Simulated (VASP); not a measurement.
Given:

```
Cu16H
1.0
    5.13572     0.00000     0.00000
    0.00000     5.13572     0.00000
    0.00000     0.00000    19.53065
Cu H
16 1
Direct
  0.25000   0.25000   0.36055
  0.75000   0.25000   0.36055
  0.25000   0.75000   0.36055
  0.75000   0.75000   0.36055
  0.00000   0.00000   0.45352
  0.50000   0.00000   0.45352
  0.00000   0.50000   0.45352
  0.50000   0.50000   0.45352
  0.25000   0.25000   0.54648
  0.75000   0.25000   0.54648
  0.25000   0.75000   0.54648
  0.75000   0.75000   0.54648
  0.00000   0.00000   0.63945
  0.50000   0.00000   0.63945
  0.00000   0.50000   0.63945
  0.50000   0.50000   0.63945
  0.25000   0.00000   0.70242
```

Computed with PBE GGA, VASP's PBE PAW potentials (set 64) (plane waves; VASP). Run with PREC = Normal, EDIFF = 1E-5, 400 eV cut-off, 5×5×1 Γ-centred mesh, first-order Methfessel-Paxton smearing of 0.10 eV, potentials Cu H.

### Question
The ions are relaxed in the fixed cell. H starts on a bridge site of Cu(100), and symmetry keeps it from sliding into a neighbouring hollow. Give the cell that the relaxation ends in.

### Answer

```
Cu16H
1.0
    5.13572     0.00000     0.00000
    0.00000     5.13572     0.00000
    0.00000     0.00000    19.53065
Cu H
16 1
Direct
  0.25000   0.25011   0.36331
  0.75000   0.24930   0.36281
  0.25000   0.74989   0.36331
  0.75000   0.75070   0.36281
  0.99981   0.00000   0.45332
  0.50019   0.00000   0.45332
  0.99609   0.50000   0.45331
  0.50391   0.50000   0.45331
  0.25000   0.25123   0.54543
  0.75000   0.24535   0.54860
  0.25000   0.74877   0.54543
  0.75000   0.75465   0.54860
  0.00325   0.00000   0.64081
  0.49675   0.00000   0.64081
  0.99956   0.50000   0.63633
  0.50044   0.50000   0.63633
  0.25000   0.00000   0.69459
```

### Question
How much energy does the relaxation gain?

### Answer
The energy (σ→0) changes by -8.8 meV/atom, in 9 ionic steps.

| step | E(σ→0) (eV) | max force (eV/Å) | pressure (GPa) | volume (Å³) |
|---|---|---|---|---|
| 1 | -58.1530 | 0.894 | -1.85 | 515.13 |
| 2 | -58.2398 | 0.574 | -1.87 | 515.13 |
| 3 | -58.2745 | 0.216 | -1.69 | 515.13 |
| 4 | -58.2858 | 0.126 | -1.59 | 515.13 |
| 5 | -58.2928 | 0.103 | -1.50 | 515.13 |
| 6 | -58.2974 | 0.067 | -1.37 | 515.13 |
| 7 | -58.2997 | 0.063 | -1.28 | 515.13 |
| 8 | -58.3001 | 0.072 | -1.19 | 515.13 |
| 9 | -58.3024 | 0.027 | -1.16 | 515.13 |

The cell is a thin slab with vacuum, built from Cu (fcc): (100) face, H adsorbed on a bridge site. Symmetry holds H there, so this run doesn't show that the bridge is a stable site.
